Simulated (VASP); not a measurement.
Level of theory: PBE GGA, VASP's PBE PAW potentials (set 64) (plane waves; VASP 6.6.1).

VASP ran on this input.

**POSCAR**
```
Mg32O31
1
    8.4869590160     0.0000000000     0.0000000000
    0.0000000000     8.4869590160    -0.0000000000
   -0.0000000000    -0.0000000000     8.4869590160
Mg O
32 31
Direct
  0.5000000000   0.0000000000   0.0000000000
  0.7500000000   0.2500000000   0.0000000000
  0.7500000000   0.0000000000   0.2500000000
  0.0000000000   0.0000000000   0.0000000000
  0.2500000000   0.2500000000   0.0000000000
  0.5032440000   0.5005790000   0.9959410000
  0.7500000000   0.7500000000   0.0000000000
  0.2500000000   0.0000000000   0.2500000000
  0.5040430000   0.2512530000   0.2494700000
  0.7442790000   0.4957190000   0.2517260000
  0.5000000000   0.0000000000   0.5000000000
  0.7500000000   0.2500000000   0.5000000000
  0.7500000000   0.0000000000   0.7500000000
  0.0000000000   0.5000000000   0.0000000000
  0.2500000000   0.7500000000   0.0000000000
  0.0000000000   0.2500000000   0.2500000000
  0.2507990000   0.5001270000   0.2500800000
  0.4944810000   0.7464180000   0.2471840000
  0.0000000000   0.0000000000   0.5000000000
  0.2500000000   0.2500000000   0.5000000000
  0.5042110000   0.4941880000   0.4955420000
  0.7500000000   0.7500000000   0.5000000000
  0.2500000000   0.0000000000   0.7500000000
  0.5000000000   0.2500000000   0.7500000000
  0.7500000000   0.5000000000   0.7500000000
  0.0000000000   0.7500000000   0.2500000000
  0.0000000000   0.5000000000   0.5000000000
  0.2500000000   0.7500000000   0.5000000000
  0.0000000000   0.2500000000   0.7500000000
  0.2500000000   0.5000000000   0.7500000000
  0.5000000000   0.7500000000   0.7500000000
  0.0000000000   0.7500000000   0.7500000000
  0.7453980000   0.2513160000   0.2475820000
  0.0000000000   0.5000000000   0.2500000000
  0.0000000000   0.2500000000   0.5000000000
  0.2467890000   0.2503550000   0.2522790000
  0.7529740000   0.7502930000   0.2536320000
  0.0000000000   0.0000000000   0.2500000000
  0.4956760000   0.2479830000   0.4960850000
  0.7524040000   0.5058400000   0.5016240000
  0.0000000000   0.7500000000   0.5000000000
  0.7500000000   0.2500000000   0.7500000000
  0.0000000000   0.5000000000   0.7500000000
  0.0000000000   0.2500000000   0.0000000000
  0.2505870000   0.7521840000   0.2514740000
  0.5000000000   0.0000000000   0.2500000000
  0.2508870000   0.4967730000   0.5001430000
  0.4995180000   0.7505200000   0.5009090000
  0.7500000000   0.0000000000   0.5000000000
  0.2500000000   0.2500000000   0.7500000000
  0.5000000000   0.5000000000   0.7500000000
  0.7500000000   0.7500000000   0.7500000000
  0.0000000000   0.0000000000   0.7500000000
  0.5002490000   0.2467740000   0.0005060000
  0.7547770000   0.5002320000   0.0051890000
  0.0000000000   0.7500000000   0.0000000000
  0.2500000000   0.0000000000   0.5000000000
  0.2500000000   0.7500000000   0.7500000000
  0.5000000000   0.0000000000   0.7500000000
  0.2534430000   0.4962120000   0.0054160000
  0.4946360000   0.7475430000   0.9946210000
  0.7500000000   0.0000000000   0.0000000000
  0.2500000000   0.0000000000   0.0000000000
```

### INCAR
```
ALGO=Fast
EDIFF=1E-5
EDIFFG=-0.03
ENCUT=400
GGA=PE
IBRION=2
ISIF=2
ISMEAR=0
ISYM=0
LASPH=.TRUE.
LCHARG=.FALSE.
LREAL=Auto
LWAVE=.TRUE.
NELECT=248.0
NELM=100
NELMIN=4
NSW=60
PREC=Normal
SIGMA=0.05
SYSTEM=Mg32O31
```

**KPOINTS**
```
Automatic mesh
0
Gamma
1 1 1
0 0 0
```

POTCAR, in this order: Mg O (PBE.64 set). Program: vasp_gam.

Problem. What will the output report for the number of irreducible k-points (NKPTS), largest plane-wave count, FFT grid (NGX, NGY, NGZ)?

Solution. 
| Property | Result |
|---|---|
| number of irreducible k-points (NKPTS) | 1 |
| largest plane-wave count | 5534 |
| FFT grid (NGX, NGY, NGZ) | 42 × 42 × 42 |

The cell is a supercell with a defect, built from MgO (rock salt): vac_O, charge +2. The run is not spin-polarised, so no state with unpaired spins was tried.
